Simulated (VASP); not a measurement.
A cell of CaO (rock salt) near equilibrium:

```yaml
crystal:
  lattice:
    - [0.00000, 2.38803, 2.38803]
    - [2.38803, 0.00000, 2.38803]
    - [2.38803, 2.38803, 0.00000]
  atoms:
    - { symbol: Ca, position: [0.00000, 0.00000, 0.00000] }
    - { symbol: O, position: [0.50000, 0.50000, 0.50000] }
```

Method: PBEsol GGA, VASP's PBE PAW potentials (set 64) (plane waves; VASP).

```
run               ΔE (meV/atom)    σxx    σyy    σzz  largest shear component, with its sign (GPa)  gap (eV)
----------------  -------------  -----  -----  -----  --------------------------------------------  --------
as it is                    0.0  -0.09  -0.09  -0.09                                          0.00      3.53
after one change           11.1   5.69   5.69   5.69                                          0.00      3.50
```
Stress is in GPa, positive when the cell is compressed; gaps are those on the k-mesh, and 0.00 means metallic.

Name the change that produced these shifts.
(A) uniaxial strain of +0.5 % along y
(B) shear strain γ_yz = -2.0 %
(C) uniaxial strain of -0.5 % along y
(D) isotropic strain of -1.5 %

D, isotropic strain of -1.5 %

The compound is CaO in the rock salt structure.
